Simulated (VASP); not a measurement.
These are PBE GGA, VASP's PBE PAW potentials (set 64) (plane waves; VASP 6.6.1) values and carry that method's errors.

Input for VASP

**INCAR**
```
# general
SYSTEM  = SnTe
PREC    = Accurate
ENCUT   = 400   # plane-wave cut-off (eV)
LREAL   = .FALSE.
LASPH   = .TRUE.   # aspherical one-centre terms

# electronic loop
EDIFF   = 1E-6   # SCF stop (eV)
NELM    = 100
ALGO    = Normal
LMAXMIX = 4   # l cut-off of mixed one-centre charges

# smearing
ISMEAR  = 0   # Gaussian
SIGMA   = 0.05

# functional
GGA     = PE

# ions
ISIF    = 2   # forces and stress, cell fixed

# output
LWAVE   = .FALSE.
LCHARG  = .FALSE.
```

File POSCAR:
```
SnTe
1
    0.0000000000     3.2496880000     3.1488870000
    3.2323180000     0.0000000000     3.1488870000
    3.2323180000     3.2496880000     0.0000000000
Sn Te
1 1
Direct
  0.0000000000   0.0000000000   0.0000000000
  0.4877460000   0.5122540000   0.5122540000
```

### KPOINTS
```
Automatic mesh
0
Gamma
7 7 7
0 0 0
```

POTCAR, in this order: Sn_d Te (PBE.64 set). Program: vasp_std.

The run wrote:

OUTCAR:
```
 ion  position               nearest neighbor table
   1  0.000  0.000  0.000-   2 3.15   2 3.15   2 3.15   2 3.25   2 3.25   2 3.31
   2  0.488  0.512  0.512-   1 3.15   1 3.15   1 3.15   1 3.25   1 3.25   1 3.31
  LATTYP: Found a face centered orthorhombic cell.
 ALAT       =     6.2977740000
 B/A-ratio  =     1.0264953935
 C/A-ratio  =     1.0320116282
 Subroutine PRICEL returns:
 Original cell was already a primitive cell.
 Subroutine GETGRP returns: Found  4 space group operations
The static configuration has the point symmetry C_2v.
The dynamic configuration has the point symmetry C_2v.
 Subroutine INISYM returns: Found  4 space group operations
 Subroutine IBZKPT returns following result:
 Found     64 irreducible k-points:

 Following reciprocal coordinates:
            Coordinates               Weight
  0.000000  0.000000  0.000000      1.000000
  0.142857  0.000000  0.000000      8.000000
  0.285714  0.000000  0.000000      8.000000
  0.428571  0.000000  0.000000      8.000000
  0.142857  0.142857  0.000000      2.000000
  0.285714  0.142857  0.000000      8.000000
  0.428571  0.142857  0.000000      8.000000
 -0.428571  0.142857 -0.000000      8.000000
 -0.285714  0.142857 -0.000000      8.000000
 -0.142857  0.142857 -0.000000      4.000000
  0.285714  0.285714  0.000000      2.000000
  0.428571  0.285714  0.000000      8.000000
 -0.428571  0.285714  0.000000      8.000000
 -0.285714  0.285714 -0.000000      4.000000
  0.428571  0.428571  0.000000      2.000000
 -0.428571  0.428571 -0.000000      4.000000
  0.142857  0.000000  0.142857      2.000000
  0.285714 -0.000000  0.142857      8.000000
  0.428571  0.000000  0.142857      8.000000
 -0.428571  0.000000  0.142857      8.000000
 -0.285714 -0.000000  0.142857      8.000000
 -0.142857  0.000000  0.142857      4.000000
  0.000000  0.142857  0.142857      2.000000
  0.285714  0.142857  0.142857      4.000000
  0.428571  0.142857  0.142857      8.000000
 -0.428571  0.142857  0.142857      8.000000
 -0.285714  0.142857  0.142857      8.000000
 -0.142857  0.142857  0.142857      8.000000
  0.428571  0.285714  0.142857      4.000000
 -0.428571  0.285714  0.142857      8.000000
 -0.285714  0.285714  0.142857      8.000000
 -0.142857  0.285714  0.142857      4.000000
  0.285714  0.428571  0.142857      4.000000
 -0.428571  0.428571  0.142857      4.000000
 -0.285714  0.428571  0.142857      4.000000
  0.285714 -0.428571  0.142857      8.000000
  0.428571 -0.428571  0.142857      4.000000
  0.285714 -0.285714  0.142857      8.000000
  0.428571 -0.285714  0.142857      4.000000
  0.285714 -0.142857  0.142857      4.000000
   k-points           NKPTS =     64   k-points in BZ     NKDIM =     64   number of bands    NBANDS=     14
   number of dos      NEDOS =    301   number of ions     NIONS =      2
   total plane-waves  NPLWV =  27000
   dimension x,y,z NGX =    30 NGY =   30 NGZ =   30
   dimension x,y,z NGXF=    60 NGYF=   60 NGZF=   60
   ions per type =               1   1
   PREC   = accura    normal or accurate (medium, high low for compatibility)
   ISTART =      0    job   : 0-new  1-cont  2-samecut
   ICHARG =      2    charge: 1-file 2-atom 10-const
   ISPIN  =      1    spin polarized calculation?
   LNONCOLLINEAR =      F non collinear calculations
   LSORBIT =      F    spin-orbit coupling
   INIWAV =      1    electr: 0-lowe 1-rand  2-diag
   ENCUT  =  400.0 eV  29.40 Ry    5.42 a.u.   7.38  7.36  7.47*2*pi/ulx,y,z
   NELM   =    100;   NELMIN=  2; NELMDL= -5     # of ELM steps
   EDIFF  = 0.1E-05   stopping-criterion for ELM
   LREAL  =      F    real-space projection
...
```

**OSZICAR**
```
       N       E                     dE             d eps       ncg     rms          rms(c)
DAV:   1     0.111978146900E+03    0.11198E+03   -0.84600E+03  1804   0.137E+03
DAV:   2     0.199341206093E+01   -0.10998E+03   -0.10831E+03  1900   0.326E+02
DAV:   3    -0.737515834991E+01   -0.93686E+01   -0.93195E+01  2380   0.922E+01
DAV:   4    -0.761270875265E+01   -0.23755E+00   -0.23749E+00  1994   0.164E+01
DAV:   5    -0.762263197659E+01   -0.99232E-02   -0.99231E-02  2600   0.310E+00    0.414E+00
DAV:   6    -0.755415169321E+01    0.68480E-01   -0.17780E-01  2200   0.306E+00    0.261E+00
DAV:   7    -0.755511104515E+01   -0.95935E-03   -0.57655E-02  2194   0.133E+00    0.873E-01
DAV:   8    -0.755583273595E+01   -0.72169E-03   -0.73087E-03  1978   0.800E-01    0.162E-01
DAV:   9    -0.755592975077E+01   -0.97015E-04   -0.67241E-04  2254   0.266E-01    0.387E-02
DAV:  10    -0.755594861288E+01   -0.18862E-04   -0.85518E-05  1864   0.787E-02    0.245E-02
DAV:  11    -0.755595714371E+01   -0.85308E-05   -0.36240E-05  1954   0.476E-02    0.208E-02
DAV:  12    -0.755595699017E+01    0.15354E-06   -0.23308E-06  2152   0.973E-03
   1 F= -.75559570E+01 E0= -.75559570E+01  d E =-.172966E-13
```

### OUTCAR
```
------------------------ aborting loop because EDIFF is reached ----------------------------------------
  FORCE on cell =-STRESS in cart. coord.  units (eV):
  Direction    XX          YY          ZZ          XY          YZ          ZX
  --------------------------------------------------------------------------------------
  Total       -0.3688303     -0.6480996      0.8566240      0.0000000      0.0000000      0.0000000
  in kB       -8.9329390    -15.6967425     20.7471297      0.0000000      0.0000000      0.0000000
  external PRESSURE =      -1.2941839 kB  Pullay stress =       0.0000000 kB
  volume of cell :       66.15
      direct lattice vectors                 reciprocal lattice vectors
     0.000000000  3.249688000  3.148887000    -0.154687750  0.153860924  0.158786263
     3.232318000  0.000000000  3.148887000     0.154687750 -0.153860924  0.158786263
     3.232318000  3.249688000  0.000000000     0.154687750  0.153860924 -0.158786263
 POSITION                                       TOTAL-FORCE (eV/Angst)
 -----------------------------------------------------------------------------------
      0.00000      0.00000      0.00000        -0.027900      0.000000      0.000000
      3.31154      3.24969      3.14889         0.027900      0.000000      0.000000
 -----------------------------------------------------------------------------------
    total drift:                               -0.000127     -0.000000      0.000000
  FREE ENERGIE OF THE ION-ELECTRON SYSTEM (eV)
  ---------------------------------------------------
  free  energy   TOTEN  =        -7.5559569902 eV

  energy  without entropy=       -7.5559569902  energy(sigma->0) =       -7.55595699
```
(Selected blocks of OUTCAR.)

The compound is SnTe in the rock salt structure, which distorts at low temperature. The cell was not relaxed at this level, atoms are displaced from their ideal sites.
